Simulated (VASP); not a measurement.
OSZICAR of a VASP run on Mg₂Si (antifluorite):

OSZICAR:
```
       N       E                     dE             d eps       ncg     rms          rms(c)
DAV:   1     0.752833713256E+01    0.75283E+01   -0.29206E+03   560   0.718E+02
DAV:   2    -0.848394205456E+01   -0.16012E+02   -0.14983E+02   784   0.708E+01
DAV:   3    -0.883346817384E+01   -0.34953E+00   -0.32173E+00   736   0.110E+01
DAV:   4    -0.883579414609E+01   -0.23260E-02   -0.23174E-02   864   0.855E-01
DAV:   5    -0.883580736337E+01   -0.13217E-04   -0.13217E-04   768   0.416E-02    0.406E+00
DAV:   6    -0.832491061973E+01    0.51090E+00   -0.10774E+00   584   0.467E+00    0.249E+00
DAV:   7    -0.823606849366E+01    0.88842E-01   -0.45066E-01   736   0.315E+00    0.110E+00
DAV:   8    -0.823532581068E+01    0.74268E-03   -0.11617E-02   648   0.750E-01    0.205E-01
DAV:   9    -0.823520554291E+01    0.12027E-03   -0.34411E-04   832   0.111E-01    0.159E-01
DAV:  10    -0.823523410505E+01   -0.28562E-04   -0.29632E-04   672   0.935E-02    0.123E-01
DAV:  11    -0.823522551467E+01    0.85904E-05   -0.18778E-05   760   0.239E-02    0.344E-02
DAV:  12    -0.823522539036E+01    0.12430E-06   -0.14979E-06   632   0.741E-03
   1 F= -.18588569E+01 E0= -.18587687E+01  d E =-.185886E+01
```

**Question.** Which electronic solver shows in the log?

**Answer.** It is blocked Davidson (ALGO = Normal, or the opening steps of other solvers). The INCAR had ALGO = Normal.

**Question.** Can the final energy be trusted as converged?

**Answer.** The run converged. It stopped with EDIFF = 1E-6, NELM = 100, NSW = 40 and EDIFFG = -0.02 after 1 ionic step (PBE GGA, plane waves, VASP's PBE PAW potentials (set 64)).

The compound is Mg2Si in the antifluorite structure. This run relaxes it under an external pressure of 20 GPa (PSTRESS = 200), so F and E0 in the last line include the PV term and are enthalpies. The energy itself is that of the last DAV step.
